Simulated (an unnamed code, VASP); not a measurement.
# W9Se17: VASP beside the unnamed code

One calculation is typed for both programs; each brings its own data sets. How far apart do they land? The cell is taken from a series of runs on this material, whose earlier steps may have relaxed, scaled, displaced or heated it; both programs get it as it stands.

Program: the unnamed code. Level of theory: plane waves, with VASP 6.6.1 beside it; HSE06. Results are calculated unless marked as measured.

## 1. Starting point

The cell holds 26 atoms: 9 W and 17 Se. Cell: a = 9.960 Å, b = 9.960 Å, c = 30.300 Å, α = 90.0°, β = 90.0°, γ = 120.0°. It derives from WSe2. Vacuum lies along c. Nearest the centre at fractional (0.222, 0.111, 0.556): W1 at 2.47 Å, W4 at 2.47 Å, W3 at 2.47 Å, Se12 at 3.23 Å, Se15 at 3.23 Å, Se13 at 3.23 Å, Se10 at 3.23 Å, Se11 at 3.23 Å.

## 2. VASP: single point, HSE06

With cell and atoms fixed, the geometry can't cause a difference; cores, projectors, grids and the points listed under the comparison can.

Lines of VASP's logs that name or quote its potential files are left out.

The run reads the wave functions of an earlier VASP run, which isn't shown here.

File INCAR:

```
SYSTEM = W9Se17
PREC = Accurate
ENCUT = 400
EDIFF = 1E-06
NELM = 100
ISMEAR = 0
SIGMA = 0.01
LREAL = Auto
ALGO = Normal
LHFCALC = .TRUE.
AEXX = 0.25
GGA = PE
HFSCREEN = 0.208
LASPH = .TRUE.
NBANDS = 96
PRECFOCK = Fast
LORBIT = 11
LWAVE = .FALSE.
LCHARG = .FALSE.
ISIF = 2
LDIPOL = .TRUE.
IDIPOL = 3
DIPOL = 0.5 0.5 0.499
LVHAR = .TRUE.
```

File POSCAR:

```
W9Se17
1.0
    9.9600000000      0.0000000000      0.0000000000
   -4.9800000000      8.6256130217      0.0000000000
    0.0000000000      0.0000000000     30.3000000000
W Se
9 17
Direct
    0.1179130402      0.2154202931      0.5001346539
    0.1106580546      0.5553290273      0.5025573574
    0.1179130402      0.9024927471      0.5001346539
    0.4308405862      0.2154202931      0.5001346539
    0.4428946950      0.5524560566      0.5014839856
    0.4428946950      0.8904386384      0.5014839856
    0.7780043060      0.2226752787      0.5025573574
    0.7780043060      0.5553290273      0.5025573574
    0.7808772767      0.8904386384      0.5014839856
    0.2222016371      0.4358874235      0.5566497352
    0.2222016371      0.7863142136      0.5566497352
    0.5470191197      0.1111316962      0.5566497352
    0.5470191197      0.4358874235      0.5566497352
    0.5555555556      0.7777777778      0.5564651489
    0.8974459098      0.1111316962      0.5566497352
    0.8888888889      0.4444444444      0.5582045711
    0.8974459098      0.7863142136      0.5566497352
    0.2222222222      0.1111111111      0.4417954289
    0.2192277183      0.4416092511      0.4465454645
    0.2192277183      0.7776184671      0.4465454645
    0.5557148662      0.1141056151      0.4465454645
    0.5557148662      0.4416092511      0.4465454645
    0.5555555556      0.7777777778      0.4466208894
    0.8917240822      0.1141056151      0.4465454645
    0.8888888889      0.4444444444      0.4475619706
    0.8917240822      0.7776184671      0.4465454645
```

File KPOINTS:

```
Automatic mesh
0
Gamma
2 2 1
0 0 0
```

PAW data sets: W and Se (PBE family, release 64).

The run is started by

```console
$ export OMP_NUM_THREADS=3
$ mpirun -np 1 vasp_std
```

Numbers of over 12 decimals in the logs are rounded to 6 here.

Log:

```text
[banner, memory and clock lines left out]
running    1 mpi-ranks, on    1 nodes
 distrk:  each k-point on    1 cores,    1 groups
 distr:  one band on    1 cores,    1 groups
 Offloading initialized ...    1 GPUs detected
 POSCAR found type information on POSCAR W Se
 POSCAR found :  2 types and      26 ions
 LDA part: xc-table for (Slater+PW92), standard interpolation
 found WAVECAR, reading the header
 POSCAR, INCAR and KPOINTS ok, starting setup
 FFT: planning ... GRIDC
 FFT: planning ... GRID_SOFT
 FFT: planning ... GRID
 reading WAVECAR
 the WAVECAR file was read successfully
 initial charge from wavefunction
 entering main loop
       N       E                     dE             d eps       ncg     rms          rms(c)
DAV:   1    -0.225194078502E+03   -0.22519E+03   -0.10095E+01   416   0.168E+01    0.228E+01
DAV:   2    -0.225155140465E+03    0.38938E-01   -0.30825E-01   448   0.161E+00    0.132E+01
DAV:   3    -0.225143854657E+03    0.11286E-01   -0.13777E-01   552   0.939E-01    0.747E+00
DAV:   4    -0.225137990209E+03    0.58644E-02   -0.12212E-02   472   0.340E-01    0.454E+00
DAV:   5    -0.225136441551E+03    0.15487E-02   -0.10571E-02   496   0.243E-01    0.272E+00
DAV:   6    -0.225136370990E+03    0.70561E-04   -0.14123E-03   496   0.119E-01    0.153E+00
DAV:   7    -0.225136265466E+03    0.10552E-03   -0.41573E-04   520   0.634E-02    0.862E-01
DAV:   8    -0.225136292866E+03   -0.27400E-04   -0.91195E-05   504   0.265E-02    0.515E-01
DAV:   9    -0.225136306124E+03   -0.13258E-04   -0.22019E-05   496   0.133E-02    0.312E-01
DAV:  10    -0.225136321913E+03   -0.15789E-04   -0.93791E-06   472   0.749E-03    0.186E-01
DAV:  11    -0.225136332223E+03   -0.10310E-04   -0.10686E-06   304   0.381E-03    0.107E-01
DAV:  12    -0.225136339659E+03   -0.74358E-05   -0.10626E-06   320   0.273E-03    0.634E-02
DAV:  13    -0.225136344938E+03   -0.52790E-05   -0.30817E-07   288   0.174E-03    0.390E-02
DAV:  14    -0.225136348720E+03   -0.37824E-05   -0.25333E-07   304   0.114E-03    0.235E-02
DAV:  15    -0.225136351341E+03   -0.26205E-05   -0.10818E-07   280   0.779E-04    0.141E-02
DAV:  16    -0.225136353286E+03   -0.19451E-05   -0.79201E-08   264   0.558E-04    0.836E-03
DAV:  17    -0.225136354732E+03   -0.14459E-05   -0.46303E-08   264   0.425E-04    0.502E-03
DAV:  18    -0.225136355837E+03   -0.11058E-05   -0.36250E-08   264   0.325E-04    0.302E-03
DAV:  19    -0.225136356708E+03   -0.87049E-06   -0.24655E-08   264   0.257E-04
   1 F= -.22513636E+03 E0= -.22513636E+03  d E =-.689646E-46
```

OUTCAR, selected parts (step 2):

```text
ion  position               nearest neighbor table
   1  0.118  0.215  0.500-  18 2.52  19 2.54  24 2.54  15 2.56  10 2.56   4 3.12   3 3.12   9 3.30
                             5 3.30   7 3.42   2 3.42
   2  0.111  0.555  0.503-  25 2.54  16 2.55  20 2.56  19 2.56  10 2.58  11 2.58   8 3.31   7 3.31
                             5 3.32   6 3.32   1 3.42   3 3.42
   3  0.118  0.902  0.500-  18 2.52  26 2.54  20 2.54  11 2.56  17 2.56   4 3.12   1 3.12   6 3.30
                             9 3.30   2 3.42   8 3.42
   4  0.431  0.215  0.500-  18 2.52  21 2.54  22 2.54  12 2.56  13 2.56   1 3.12   3 3.12   6 3.30
                             5 3.30   7 3.42   8 3.42
   5  0.443  0.552  0.501-  13 2.53  10 2.53  19 2.55  22 2.55  23 2.56  14 2.56   4 3.30   1 3.30
                             8 3.32   2 3.32   9 3.37   6 3.37
   6  0.443  0.890  0.501-  12 2.53  11 2.53  21 2.55  20 2.55  23 2.56  14 2.56   4 3.30   3 3.30
                             7 3.32   2 3.32   9 3.37   5 3.37
   7  0.778  0.223  0.503-  25 2.54  16 2.55  24 2.56  21 2.56  12 2.58  15 2.58   8 3.31   2 3.31
                             6 3.32   9 3.32   4 3.42   1 3.42
   8  0.778  0.555  0.503-  25 2.54  16 2.55  22 2.56  26 2.56  13 2.58  17 2.58   2 3.31   7 3.31
                             5 3.32   9 3.32   4 3.42   3 3.42
   9  0.781  0.890  0.501-  15 2.53  17 2.53  24 2.55  26 2.55  23 2.56  14 2.56   1 3.30   3 3.30
                             7 3.32   8 3.32   6 3.37   5 3.37
  10  0.222  0.436  0.557-   5 2.53   1 2.56   2 2.58
  11  0.222  0.786  0.557-   6 2.53   3 2.56   2 2.58
  12  0.547  0.111  0.557-   6 2.53   4 2.56   7 2.58
  13  0.547  0.436  0.557-   5 2.53   4 2.56   8 2.58
  14  0.556  0.778  0.556-   9 2.56   6 2.56   5 2.56
  15  0.897  0.111  0.557-   9 2.53   1 2.56   7 2.58
  16  0.889  0.444  0.558-   2 2.55   7 2.55   8 2.55
  17  0.897  0.786  0.557-   9 2.53   3 2.56   8 2.58
  18  0.222  0.111  0.442-   4 2.52   1 2.52   3 2.52
  19  0.219  0.442  0.447-   1 2.54   5 2.55   2 2.56
  20  0.219  0.778  0.447-   3 2.54   6 2.55   2 2.56
  21  0.556  0.114  0.447-   4 2.54   6 2.55   7 2.56
  22  0.556  0.442  0.447-   4 2.54   5 2.55   8 2.56
  23  0.556  0.778  0.447-   9 2.56   6 2.56   5 2.56
  24  0.892  0.114  0.447-   1 2.54   9 2.55   7 2.56
  25  0.889  0.444  0.448-   2 2.54   7 2.54   8 2.54
  26  0.892  0.778  0.447-   3 2.54   9 2.55   8 2.56

  LATTYP: Found a hexagonal cell.
 ALAT       =     9.9600000000
 C/A-ratio  =     3.0421686747

 Subroutine GETGRP returns: Found  6 space group operations
 (whereof  2 operations were pure point group operations)

The static configuration has the point symmetry C_1h.
 The point group associated with its full space group is C_3v.

 Found      2 irreducible k-points:

   k-points           NKPTS =      2   k-points in BZ     NKDIM =      4   number of bands    NBANDS=     96

   dimension x,y,z NGX =    70 NGY =   70 NGZ =  200
   dimension x,y,z NGXF=   140 NGYF=  140 NGZF=  400

   ENCUT  =  400.0 eV  29.40 Ry    5.42 a.u.  16.24 16.24 49.41*2*pi/ulx,y,z

   NELECT =     156.0000    total number of electrons

 k-points in reciprocal lattice and weights: Automatic mesh
   0.00000000  0.00000000  0.00000000       0.250
   0.50000000  0.00000000  0.00000000       0.750

  exchange ACFDT corr.  =         0.00000000  see jH, gK, PRB 81, 115126

 dipolmoment           0.000000      0.000000      0.035355 electrons x Angstroem

 average (electrostatic) potential at core
       1 -44.8856       2 -44.7589       3 -44.8856       4 -44.8856       5 -44.8837
       6 -44.8837       7 -44.7589       8 -44.7589       9 -44.8837      10 -57.7093
      11 -57.7093      12 -57.7093      13 -57.7093      14 -57.7280      15 -57.7093
      16 -57.7244      17 -57.7093      18 -57.6446      19 -57.8330      20 -57.8330
      21 -57.8330      22 -57.8330      23 -57.7213      24 -57.8330      25 -57.7772
      26 -57.8330

 E-fermi :  -3.4442

 k-point     1 :       0.0000    0.0000    0.0000
  band No.  band energies     occupation
    ...
     74      -4.6384      2.00000
     75      -4.2345      2.00000
     76      -3.6295      2.00000
     77      -3.5444      2.00000
     78      -3.5444      2.00000
     79      -1.8225      0.00000
     80      -1.8225      0.00000
     81      -1.5030      0.00000
     82      -1.5030      0.00000
     83      -0.8616      0.00000
    ...

 k-point     2 :       0.5000    0.0000    0.0000
  band No.  band energies     occupation
    ...
     74      -4.1283      2.00000
     75      -4.1171      2.00000
     76      -3.9550      2.00000
     77      -3.9378      2.00000
     78      -3.8147      2.00000
     79      -1.7965      0.00000
     80      -1.7757      0.00000
     81      -1.1300      0.00000
     82      -1.0322      0.00000
     83      -0.9276      0.00000
    ...

  Total      -27.8300789    -27.8300789    -20.3443947     -0.0000000      0.0000000      0.0000000
  in kB      -17.1290424    -17.1290424    -12.5217036     -0.0000000      0.0000000      0.0000000
  external PRESSURE =     -15.5932628 kB  Pullay stress =       0.0000000 kB

  energy-cutoff  :      400.00
  volume of cell :     2603.11
      direct lattice vectors                 reciprocal lattice vectors
     9.960000000  0.000000000  0.000000000     0.100401606  0.057966894 -0.000000000
    -4.980000000  8.625613022  0.000000000     0.000000000  0.115933789  0.000000000
     0.000000000  0.000000000 30.300000000     0.000000000 -0.000000000  0.033003300

 POSITION                                       TOTAL-FORCE (eV/Angst)
 -----------------------------------------------------------------------------------
      0.10162      1.85813     15.15408        -0.104167      0.060141     -0.297080
     -1.66338      4.79005     15.22749        -0.105662     -0.061004     -0.058081
     -3.32000      7.78455     15.15408         0.000000     -0.120282     -0.297080
      3.21838      1.85813     15.15408         0.104167      0.060141     -0.297080
      1.66000      4.76527     15.19496         0.000000     -0.013544      0.013700
     -0.02315      7.68058     15.19496        -0.011729      0.006772      0.013700
      6.64000      1.92071     15.22749         0.000000      0.122008     -0.058081
      4.98338      4.79005     15.22749         0.105662     -0.061004     -0.058081
      3.34315      7.68058     15.19496         0.011729      0.006772      0.013700
      0.04241      3.75980     16.86649         0.040083      0.025590     -0.685491
     -1.70272      6.78244     16.86649         0.042203      0.021918     -0.685491
      4.89487      0.95858     16.86649         0.002120     -0.047508     -0.685491
      3.27759      3.75980     16.86649        -0.040083      0.025590     -0.685491
      1.66000      6.70881     16.86089         0.000000     -0.000000     -0.705465
      8.38513      0.95858     16.86649        -0.002120     -0.047508     -0.685491
      6.64000      3.83361     16.91360         0.000000     -0.000000     -0.708231
      5.02272      6.78244     16.86649        -0.042203      0.021918     -0.685491
      1.66000      0.95840     13.38640         0.000000     -0.000000      0.835503
     -0.01571      3.80915     13.53033         0.034072     -0.037998      0.714304
     -1.68903      6.70744     13.53033        -0.015871      0.048506      0.714304
      4.96667      0.98423     13.53033        -0.049943     -0.010508      0.714304
      3.33571      3.80915     13.53033        -0.034072     -0.037998      0.714304
      1.66000      6.70881     13.53261         0.000000     -0.000000      0.678587
      8.31333      0.98423     13.53033         0.049943     -0.010508      0.714304
      6.64000      3.83361     13.56113        -0.000000     -0.000000      0.751112
      5.00903      6.70744     13.53033         0.015871      0.048506      0.714304
 -----------------------------------------------------------------------------------
    total drift:                               -0.000045     -0.000028     -0.029956

  FREE ENERGIE OF THE ION-ELECTRON SYSTEM (eV)
  ---------------------------------------------------
  free  energy   TOTEN  =      -225.1363567078 eV

  energy  without entropy=     -225.1363567078  energy(sigma->0) =     -225.13635671

 vacuum level on the upper side and lower side of the slab         2.089         2.015

 total charge
# of ion       s       p       d       tot
------------------------------------------
    1        0.613   0.584   4.225   5.422
    2        0.594   0.602   4.310   5.505
    3        0.613   0.584   4.225   5.422
    4        0.613   0.584   4.225   5.422
    5        0.611   0.623   4.318   5.552
    6        0.611   0.623   4.318   5.552
    7        0.594   0.602   4.310   5.505
    8        0.594   0.602   4.310   5.505
    9        0.611   0.623   4.318   5.552
   10        1.486   2.368   0.065   3.919
   11        1.486   2.368   0.065   3.919
   12        1.486   2.368   0.065   3.919
   13        1.486   2.368   0.065   3.919
   14        1.486   2.367   0.064   3.917
   15        1.486   2.368   0.065   3.919
   16        1.486   2.369   0.066   3.921
   17        1.486   2.368   0.065   3.919
   18        1.486   2.383   0.071   3.940
   19        1.487   2.366   0.067   3.921
   20        1.487   2.366   0.067   3.921
   21        1.487   2.366   0.067   3.921
   22        1.487   2.366   0.067   3.921
   23        1.486   2.377   0.064   3.927
   24        1.487   2.366   0.067   3.921
   25        1.487   2.374   0.071   3.931
   26        1.487   2.366   0.067   3.921
--------------------------------------------------
tot         30.724  45.701  39.690 116.114
```

This run has no spin polarisation, so a moment on W, if there is one, isn't seen. The data set W keeps the semicore shell frozen, which is cheaper and a little less accurate.

(Part 1 of 2 ends here.)

[Lines on the potential files, build, host, timing and source positions are cut from VASP's logs without a mark.]

[Logs are printed without paths, hosts, clocks, repeated set-up lines and the standing remarks that a program may print on its own settings, such as how far it seeks lower states.]

[Hosts, paths, dates, database ids (printed as entryN), source tags and the programs' standing remarks are cut or masked in the printed files.]

[VASP runs that did not converge can be left out without a line of their own.]
